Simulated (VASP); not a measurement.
# K2Os (Fm-3m) in VASP: single point with PBE

Aim: the single point of K2Os with PBE.

Everything below comes from runs of VASP 6.6.1. Logs are shortened: lines on timing, memory, paths and dates and some standing lists are left out, and cuts for length are marked.

## 1. The cell of the first run

Symmetry: Fm-3m, No. 225, cubic system. Conventional cell: a = 6.586 Å, b = 6.586 Å, c = 6.586 Å, α = 90.00°, β = 90.00°, γ = 90.00°. K (site symmetry -43m) has 4 Os at 2.85 Å as nearest neighbours. Os (site symmetry m-3m) has 8 K at 2.85 Å as nearest neighbours.

The cell was built by a generator and needn't be a form met in nature.

## 2. Single point, PBE (species swapped into the K2O type (Fm-3m, No. 225))

File INCAR:

```
PREC = Accurate
ENCUT = 520
EDIFF = 1E-6
ISMEAR = 0
SIGMA = 0.1
LREAL = False
LASPH = True
NELM = 100
ALGO = Normal
ISIF = 2
LWAVE = False
LCHARG = True
GGA = PE
LELF = True
LVHAR = True
NBANDS = 20
```

File KPOINTS:

```
Automatic mesh
0
Gamma
  4 4 4
```

File POSCAR:

```
K2Os
1.0
    0.0000000000      3.2928859400      3.2928859400
    3.2928859400      0.0000000000      3.2928859400
    3.2928859400      3.2928859400      0.0000000000
K Os
2 1
Direct
    0.2500000000      0.2500000000      0.2500000000
    0.7500000000      0.7500000000      0.7500000000
    0.0000000000      0.0000000000      0.0000000000
```

Potentials or basis: VASP PAW PBE potentials, release 64 (K_sv, Os).

Command:

```console
$ cat potpaw_PBE.64/K_sv/POTCAR potpaw_PBE.64/Os/POTCAR > POTCAR
$ mpirun -np 1 vasp_std > vasp.out
```

OUTCAR:

```text
PREC = Accurate
   ENCUT = 520
   EDIFF = 1E-6
   ISMEAR = 0
   LREAL = False
   LASPH = True
   NELM = 100
   ISIF = 2
   GGA = PE

 ion  position               nearest neighbor table
   1  0.250  0.250  0.250-   3 2.85   3 2.85   3 2.85   3 2.85   2 3.29   2 3.29   2 3.29   2 3.29
                             2 3.29   2 3.29
   2  0.750  0.750  0.750-   3 2.85   3 2.85   3 2.85   3 2.85   1 3.29   1 3.29   1 3.29   1 3.29
                             1 3.29   1 3.29
   3  0.000  0.000  0.000-   2 2.85   2 2.85   2 2.85   1 2.85   2 2.85   1 2.85   1 2.85   1 2.85

  LATTYP: Found a face centered cubic cell.
 ALAT       =     6.5857718800

  Lattice vectors:

 A1 = (   0.0000000000,   3.2928859400,   3.2928859400)
 A2 = (   3.2928859400,   0.0000000000,   3.2928859400)
 A3 = (   3.2928859400,   3.2928859400,   0.0000000000)

Analysis of symmetry for initial positions (statically):
=====================================================================
 Subroutine PRICEL returns:
 Original cell was already a primitive cell.

 Routine SETGRP: Setting up the symmetry group for a
 face centered cubic supercell.

 Subroutine GETGRP returns: Found 48 space group operations
 (whereof 48 operations were pure point group operations)
 out of a pool of 48 trial point group operations.

The static configuration has the point symmetry O_h .

Analysis of symmetry for dynamics (positions and initial velocities):
=====================================================================
 Subroutine PRICEL returns:
 Original cell was already a primitive cell.

 Routine SETGRP: Setting up the symmetry group for a
 face centered cubic supercell.

 Subroutine GETGRP returns: Found 48 space group operations
 (whereof 48 operations were pure point group operations)
 out of a pool of 48 trial point group operations.

The dynamic configuration has the point symmetry O_h .

 Subroutine INISYM returns: Found 48 space group operations
 (whereof 48 operations are pure point group operations),
 and found     1 'primitive' translations

----------------------------------------------------------------------------------------

                                     Primitive cell

  volume of cell :      71.4102

  direct lattice vectors                    reciprocal lattice vectors
     0.000000000  3.292885940  3.292885940    -0.151842490  0.151842490  0.151842490
     3.292885940  0.000000000  3.292885940     0.151842490 -0.151842490  0.151842490
     3.292885940  3.292885940  0.000000000     0.151842490  0.151842490 -0.151842490

  length of vectors
     4.656843956  4.656843956  4.656843956     0.262998907  0.262998907  0.262998907

  position of ions in fractional coordinates (direct lattice)
     0.250000000  0.250000000  0.250000000
     0.750000000  0.750000000  0.750000000
     0.000000000  0.000000000  0.000000000

  ion indices of the primitive-cell ions
   primitive index   ion index
                 1           1
                 2           2
                 3           3

----------------------------------------------------------------------------------------

 KPOINTS: Automatic mesh

Automatic generation of k-mesh.
 Grid dimensions read from file:
 generate k-points for:    4    4    4

 Generating k-lattice:

  Cartesian coordinates                     Fractional coordinates (reciprocal lattice)
    -0.037960622  0.037960622  0.037960622     0.250000000  0.000000000  0.000000000
     0.037960622 -0.037960622  0.037960622     0.000000000  0.250000000  0.000000000
     0.037960622  0.037960622 -0.037960622     0.000000000  0.000000000  0.250000000

  Length of vectors
     0.065749727  0.065749727  0.065749727

  Shift w.r.t. Gamma in fractional coordinates (k-lattice)
     0.000000000  0.000000000  0.000000000

 Subroutine IBZKPT returns following result:
 ===========================================

 Found      8 irreducible k-points:

 Following reciprocal coordinates:
            Coordinates               Weight
  0.000000  0.000000  0.000000      1.000000
  0.250000  0.000000  0.000000      8.000000
  0.500000  0.000000  0.000000      4.000000
  0.250000  0.250000  0.000000      6.000000
  0.500000  0.250000  0.000000     24.000000
 -0.250000  0.250000  0.000000     12.000000
  0.500000  0.500000  0.000000      3.000000
 -0.250000  0.500000  0.250000      6.000000
   k-points           NKPTS =      8   k-points in BZ     NKDIM =      8   number of bands    NBANDS=     20
   number of dos      NEDOS =    301   number of ions     NIONS =      3
   total plane-waves  NPLWV =  46656
   dimension x,y,z NGX =    36 NGY =   36 NGZ =   36
   dimension x,y,z NGXF=    72 NGYF=   72 NGZF=   72
   ions per type =               2   1
   NGX,Y,Z   is equivalent  to a cutoff of  12.85, 12.85, 12.85 a.u.
   NGXF,Y,Z  is equivalent  to a cutoff of  25.70, 25.70, 25.70 a.u.
 SYSTEM =  unknown system
   PREC   = accura    normal or accurate (medium, high low for compatibility)
   ISTART =      0    job   : 0-new  1-cont  2-samecut
   ICHARG =      2    charge: 1-file 2-atom 10-const
   ISPIN  =      1    spin polarized calculation?
   LNONCOLLINEAR =      F non collinear calculations
   LSORBIT =      F    spin-orbit coupling
   LASPH  =      T    aspherical Exc in radial PAW
   ENCUT  =  520.0 eV  38.22 Ry    6.18 a.u.   8.66  8.66  8.66*2*pi/ulx,y,z
   NELM   =    100;   NELMIN=  2; NELMDL= -5     # of ELM steps
   EDIFF  = 0.1E-05   stopping-criterion for ELM
   LREAL  =      F    real-space projection
   EDIFFG = 0.1E-04   stopping-criterion for IOM
   NSW    =      0    number of steps for IOM
   IBRION =     -1    ionic relax: 0-MD 1-quasi-New 2-CG
   NFREE  =      0    steps in history (QN), initial steepest desc. (CG)
   ISIF   =      2    stress and relaxation
   ISYM   =      2    0-nonsym 1-usesym 2-fastsym
   POTIM  = 0.5000    time-step for ionic-motion
   TEBEG  =    0.0;   TEEND  =   0.0 temperature during run
   PSTRESS=    0.0 pullay stress
   NELECT =      26.0000    total number of electrons
   NUPDOWN=      -1.0000    fix difference up-down
   EMIN   =  10.00;   EMAX   =-10.00  energy-range for DOS
   EFERMI =   0.00;   METHOD = LEGACY
   ISMEAR =     0;   SIGMA  =   0.10  broadening in eV -4-tet -1-fermi 0-gaus
   EFERMI_NEDOS =   21; number of points for ismear=-14 and -15
   IALGO  =     38    algorithm
   IMIX   =      4    mixing-type and parameters
     AMIX     =   0.40;   BMIX     =  1.00
     AMIX_MAG =   1.60;   BMIX_MAG =  1.00
  volume/ion in A,a.u.               =      23.80       160.63
  Fermi-wavevector in a.u.,A,eV,Ry     =   1.168995  2.209080 18.593027  1.366549
  Thomas-Fermi vector in A             =   2.305474
   LORBIT       =      0    0 simple, 1 ext, 2 COOP (PROOUT), +10 PAW based schemes
   GGA     = PE    functional components
   LHFCALC =     F    Hartree Fock is set to
   AEXX    =    0.0000 exact exchange contribution
   IVDW    =     0    specifies the selected vdW correction
   LEPSILON=     F    determine dielectric tensor
   LRPA    =     F    only Hartree local field effects (RPA)
 non-spin polarized calculation
 Gauss-broadening in eV      SIGMA  =   0.10
  energy-cutoff  :      520.00
  volume of cell :       71.41
 maximum number of plane-waves:      1928
 NGX is ok and might be reduce to    36
   NGX = 17   NGY = 17   NGZ = 17

 number of electron      26.0000000 magnetization

 Free energy of the ion-electron system (eV)
  ---------------------------------------------------
  ext. energy  EPLUGINS =         0.00000000
  ---------------------------------------------------
  free energy    TOTEN  =        -5.41075025 eV

  energy without entropy =       -5.33287361  energy(sigma->0) =       -5.37181193

 E-fermi :   2.0872     XC(G=0):  -9.5711

 val. band max:        2.0669610826   @ k =   0.5000   0.2500   0.0000
 cond. band min:       2.1143017965   @ k =   0.5000   0.5000   0.0000
 fundamental gap:      0.0473407139
 Fermi energy:         2.0871833182

 k-point     1 :       0.0000    0.0000    0.0000
  band No.  band energies     occupation
      1     -27.7137      2.00000
      2     -27.3942      2.00000
      3     -11.5763      2.00000
      4     -11.5763      2.00000
      5     -11.5763      2.00000
      6     -10.8474      2.00000
      7     -10.8474      2.00000
      8     -10.8474      2.00000
      9      -0.8782      2.00000
     10       1.4108      2.00000
     11       1.4108      2.00000
     12       2.3404      0.00034
     13       2.3404      0.00034
     14       2.3404      0.00034
     15       5.1356      0.00000
     16       5.1356      0.00000
     17       5.1356      0.00000
     18       8.7917      0.00000
     19       8.7917      0.00000
     20       9.3804      0.00000

 k-point     2 :       0.2500    0.0000    0.0000
  band No.  band energies     occupation
      1     -27.6623      2.00000
      2     -27.4395      2.00000
      3     -11.4792      2.00000
      4     -11.4792      2.00000
      5     -11.4773      2.00000
      6     -11.0542      2.00000
      7     -10.9658      2.00000
      8     -10.9658      2.00000
      9      -0.0159      2.00000
     10       1.5462      2.00000
     11       1.5462      2.00000
     12       2.0211      1.64989
     13       2.2182      0.06385
     14       2.2182      0.06385
     15       4.3211      0.00000
     16       5.8104      0.00000
     17       5.8104      0.00000
     18       8.8162      0.00000
     19       8.8162      0.00000
     20      10.3253      0.00000

 k-point     3 :       0.5000    0.0000    0.0000
  band No.  band energies     occupation
      1     -27.5525      2.00000
      2     -27.5432      2.00000
      3     -11.3621      2.00000
      4     -11.2676      2.00000
      5     -11.2676      2.00000
      6     -11.2642      2.00000
      7     -11.1981      2.00000
      8     -11.1981      2.00000
      9       1.1172      2.00000
     10       1.6798      2.00000
     11       1.6798      2.00000
     12       1.8616      1.99858
     13       2.1201      0.64174
     14       2.1201      0.64172
     15       3.4455      0.00000
     16       6.6965      0.00000
     17       6.6965      0.00000
     18       8.8932      0.00000
     19       9.4031      0.00000
     20       9.4037      0.00000

 k-point     4 :       0.2500    0.2500    0.0000
  band No.  band energies     occupation
      1     -27.6529      2.00000
      2     -27.4460      2.00000
      3     -11.6069      2.00000
      4     -11.6069      2.00000
      5     -11.4209      2.00000
      6     -11.1446      2.00000
      7     -10.8227      2.00000
      8     -10.8227      2.00000
      9       0.2427      2.00000
     10       1.3534      2.00000
     11       1.7299      2.00000
     12       1.9590      1.93010
     13       2.1439      0.42229
     14       2.1439      0.42229
     15       4.1470      0.00000
     16       6.2416      0.00000
     17       6.2416      0.00000
     18       8.1402      0.00000
     19       8.4709      0.00000
     20      10.6132      0.00000

 k-point     5 :       0.5000    0.2500    0.0000
  band No.  band energies     occupation
      1     -27.5808      2.00000
      2     -27.5109      2.00000
      3     -11.7236      2.00000
      4     -11.5652      2.00000
      5     -11.5223      2.00000
      6     -10.9280      2.00000
      7     -10.9278      2.00000
      8     -10.8482      2.00000
      9       1.2006      2.00000
     10       1.4846      2.00000
     11       1.6998      2.00000
     12       1.8814      1.99639
     13       1.9787      1.87491
     14       2.0670      1.22511
     15       4.2730      0.00000
     16       6.0918      0.00000
     17       7.1407      0.00000
     18       7.6345      0.00000
     19       8.2197      0.00000
     20       9.4074      0.00000

 k-point     6 :      -0.2500    0.2500    0.0000
  band No.  band energies     occupation
      1     -27.5992      2.00000
      2     -27.4956      2.00000
      3     -11.6983      2.00000
      4     -11.3915      2.00000
      5     -11.2637      2.00000
      6     -11.2020      2.00000
      7     -11.1778      2.00000
      8     -10.7808      2.00000
      9       0.9368      2.00000
     10       1.5647      2.00000
     11       1.6883      2.00000
     12       1.8576      1.99883
     13       1.9380      1.96508
     14       2.1203      0.63946
     15       4.4943      0.00000
     16       5.8267      0.00000
     17       6.5593      0.00000
     18       7.9668      0.00000
     19       9.0651      0.00000
     20       9.2153      0.00000

 k-point     7 :       0.5000    0.5000    0.0000
  band No.  band energies     occupation
      1     -27.5909      2.00000
      2     -27.4969      2.00000
      3     -11.9302      2.00000
      4     -11.6351      2.00000
      5     -11.6351      2.00000
      6     -10.8003      2.00000
      7     -10.8003      2.00000
      8     -10.6726      2.00000
      9       0.9239      2.00000
     10       1.4582      2.00000
     11       2.0319      1.56582
     12       2.0319      1.56582
     13       2.0380      1.51327
     14       2.1143      0.70134
     15       3.7311      0.00000
     16       6.7087      0.00000
     17       7.4298      0.00000
     18       7.6751      0.00000
     19       7.6751      0.00000
     20       9.2708      0.00000

 k-point     8 :      -0.2500    0.5000    0.2500
  band No.  band energies     occupation
      1     -27.5443      2.00000
      2     -27.5443      2.00000
      3     -11.8364      2.00000
      4     -11.7350      2.00000
      5     -11.2342      2.00000
      6     -11.2342      2.00000
      7     -10.7617      2.00000
      8     -10.7125      2.00000
      9       1.3604      2.00000
     10       1.6204      2.00000
     11       1.6381      2.00000
     12       1.6381      2.00000
     13       2.0511      1.39060
     14       2.1166      0.67756
     15       5.4347      0.00000
     16       5.4347      0.00000
     17       6.1132      0.00000
     18       8.0516      0.00000
     19       8.4817      0.00000
     20       8.4817      0.00000

------------------------ aborting loop because EDIFF is reached ----------------------------------------

  FORCE on cell =-STRESS in cart. coord.  units (eV):
  Direction    XX          YY          ZZ          XY          YZ          ZX
  --------------------------------------------------------------------------------------
  -------------------------------------------------------------------------------------
  Total        8.4887313      8.4887313      8.4887313      0.0000000     -0.0000000      0.0000000
  in kB      190.4554076    190.4554076    190.4554076      0.0000000     -0.0000000      0.0000000
  external PRESSURE =     190.4554076 kB  Pullay stress =       0.0000000 kB

 VOLUME and BASIS-vectors are now :
 -----------------------------------------------------------------------------
  energy-cutoff  :      520.00
  volume of cell :       71.41
      direct lattice vectors                 reciprocal lattice vectors
     0.000000000  3.292885940  3.292885940    -0.151842490  0.151842490  0.151842490
     3.292885940  0.000000000  3.292885940     0.151842490 -0.151842490  0.151842490
     3.292885940  3.292885940  0.000000000     0.151842490  0.151842490 -0.151842490

 POSITION                                       TOTAL-FORCE (eV/Angst)
 -----------------------------------------------------------------------------------
      1.64644      1.64644      1.64644         0.000000      0.000000      0.000000
      4.93933      4.93933      4.93933        -0.000000     -0.000000     -0.000000
      0.00000      0.00000      0.00000         0.000000     -0.000000      0.000000
 -----------------------------------------------------------------------------------
    total drift:                                0.000000      0.000000      0.000000

  FREE ENERGIE OF THE ION-ELECTRON SYSTEM (eV)
  ---------------------------------------------------
  free  energy   TOTEN  =        -5.4107502451 eV

  energy  without entropy=       -5.3328736120  energy(sigma->0) =       -5.37181193
```

Wall time 16 s (1 thread of AMD EPYC 7R13 (Zen 3), shared host); peak memory 0.17 GiB.

What came out:

```
Free energy            : -5.4108 eV
Pressure               : 19.0 GPa
Band gap on the k mesh : none (metal or under the smearing width)
```

Caveat: the k mesh is coarse (spacing up to 0.41 Å⁻¹), so the values aren't converged; so large a pressure means that the cell lies far from this level's equilibrium, or that cutoff or potentials fall short. The run has no spin-orbit coupling, so splittings on Os are missing.
